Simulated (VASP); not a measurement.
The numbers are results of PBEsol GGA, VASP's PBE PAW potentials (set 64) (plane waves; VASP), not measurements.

VASP input:

### INCAR
```
# general
SYSTEM  = HfS2
PREC    = Normal
ENCUT   = 400
LREAL   = F
LASPH   = T

# electronic loop
EDIFF   = 1E-5
NELM    = 100
NELMIN  = 4
ALGO    = Fast
LMAXMIX = 6

# smearing
ISMEAR  = 0
SIGMA   = 0.05

# functional
GGA     = PS

# ions
IBRION  = 2
NSW     = 20
ISIF    = 2
EDIFFG  = -0.03

# output
LWAVE   = F
LCHARG  = F
```

POSCAR:
```
HfS2
1
    3.5885564518    -0.0000000000     0.0000000000
   -1.7942782259     3.1077808419     0.0000000000
    0.0000000000     0.0000000000     5.9069573760
Hf S
1 2
Direct
  0.0000000000   0.0000000000   0.0000000000
  0.3333330000   0.6666670000   0.2500000000
  0.6666670000   0.3333330000   0.7500000000
```

KPOINTS:
```
Automatic mesh
0
Gamma
10 10 5
0 0 0
```

POTCAR, in this order: Hf_pv S (PBE.64 set). Program: vasp_std.

What VASP printed:

### OSZICAR
```
       N       E                     dE             d eps       ncg     rms          rms(c)
DAV:   1     0.771561892806E+02    0.77156E+02   -0.97399E+03  1796   0.106E+03
DAV:   2    -0.212950912484E+02   -0.98451E+02   -0.96179E+02  2251   0.230E+02
DAV:   3    -0.256350721589E+02   -0.43400E+01   -0.43320E+01  2447   0.456E+01
DAV:   4    -0.256858218043E+02   -0.50750E-01   -0.50724E-01  2314   0.567E+00
DAV:   5    -0.256869704593E+02   -0.11487E-02   -0.11486E-02  2490   0.771E-01    0.510E+01
RMM:   6    -0.241230756165E+02    0.15639E+01   -0.34874E+00  1753   0.926E+00    0.349E+01
RMM:   7    -0.242840268748E+02   -0.16095E+00   -0.41940E+00  1808   0.107E+01    0.549E+00
RMM:   8    -0.240617811591E+02    0.22225E+00   -0.81070E-01  1740   0.551E+00    0.991E-01
RMM:   9    -0.240526445375E+02    0.91366E-02   -0.48167E-02  1749   0.159E+00    0.789E-01
RMM:  10    -0.240533372915E+02   -0.69275E-03   -0.16306E-02  1840   0.683E-01    0.205E-01
RMM:  11    -0.240534963285E+02   -0.15904E-03   -0.28672E-03  1791   0.319E-01    0.214E-01
RMM:  12    -0.240534377699E+02    0.58559E-04   -0.78925E-04  1870   0.150E-01    0.220E-02
RMM:  13    -0.240534453319E+02   -0.75620E-05   -0.13528E-04  1671   0.655E-02    0.144E-02
RMM:  14    -0.240534471784E+02   -0.18465E-05   -0.28650E-05  1264   0.299E-02
   1 F= -.24053447E+02 E0= -.24053447E+02  d E =-.240534E+02
       N       E                     dE             d eps       ncg     rms          rms(c)
DAV:   1    -0.240607244946E+02   -0.72792E-02   -0.70545E-01  2125   0.424E+00    0.112E+00
RMM:   2    -0.240624062996E+02   -0.16818E-02   -0.23527E-02  1742   0.997E-01    0.610E-01
RMM:   3    -0.240626958577E+02   -0.28956E-03   -0.37393E-03  1776   0.424E-01    0.170E-01
RMM:   4    -0.240627399356E+02   -0.44078E-04   -0.62269E-04  1645   0.173E-01    0.789E-02
RMM:   5    -0.240627479943E+02   -0.80586E-05   -0.13741E-04  1660   0.802E-02    0.235E-02
RMM:   6    -0.240627504027E+02   -0.24084E-05   -0.29480E-05  1300   0.363E-02
   2 F= -.24062750E+02 E0= -.24062750E+02  d E =-.930322E-02
       N       E                     dE             d eps       ncg     rms          rms(c)
DAV:   1    -0.240635649224E+02   -0.81693E-03   -0.31653E-01  1803   0.285E+00    0.740E-01
RMM:   2    -0.240644443470E+02   -0.87942E-03   -0.11757E-02  1741   0.721E-01    0.412E-01
RMM:   3    -0.240645983742E+02   -0.15403E-03   -0.18857E-03  1763   0.308E-01    0.145E-01
RMM:   4    -0.240646164843E+02   -0.18110E-04   -0.29563E-04  1627   0.123E-01    0.582E-02
RMM:   5    -0.240646191227E+02   -0.26384E-05   -0.62625E-05  1570   0.562E-02
   3 F= -.24064619E+02 E0= -.24064619E+02  d E =-.111719E-01
```

### OUTCAR
```
------------------------ aborting loop because EDIFF is reached ----------------------------------------
  FORCE on cell =-STRESS in cart. coord.  units (eV):
  Direction    XX          YY          ZZ          XY          YZ          ZX
  --------------------------------------------------------------------------------------
  Total       -0.0357302     -0.0357302      0.0146234      0.0000000     -0.0000000      0.0000000
  in kB       -0.8689842     -0.8689840      0.3556525      0.0000000     -0.0000000      0.0000000
  external PRESSURE =      -0.4607719 kB  Pullay stress =       0.0000000 kB
  volume of cell :       65.88
      direct lattice vectors                 reciprocal lattice vectors
     3.588556452  0.000000000  0.000000000     0.278663583  0.160886506  0.000000000
    -1.794278226  3.107780842  0.000000000     0.000000000  0.321773011  0.000000000
     0.000000000  0.000000000  5.906957376     0.000000000  0.000000000  0.169291894
  FREE ENERGIE OF THE ION-ELECTRON SYSTEM (eV)
  ---------------------------------------------------
  free  energy   TOTEN  =       -24.0646191227 eV

  energy  without entropy=      -24.0646191227  energy(sigma->0) =      -24.06461912

 reached required accuracy - stopping structural energy minimisation
```
(Selected blocks of OUTCAR.)

CONTCAR:
```
HfS2
   1.00000000000000
     3.5885564518000002    0.0000000000000000    0.0000000000000000
    -1.7942782259000001    3.1077808418999999    0.0000000000000000
     0.0000000000000000    0.0000000000000000    5.9069573760000003
  Hf              S
     1     2
Direct
     0.0000000000000000    0.0000000000000000    0.0000000000000000
     0.3333330000000032    0.6666669999999968    0.2449783492257718
     0.6666669999999968    0.3333330000000032    0.7550216507742281
```

Without a dispersion term in the relaxation, distances and binding between the weakly bound layers, chains or molecules are unreliable, and so is what depends on them.

The compound is HfS2 in the 1T layered structure. This run relaxes the ions in a fixed cell. Symmetry was kept, so distortions that lower it aren't found.
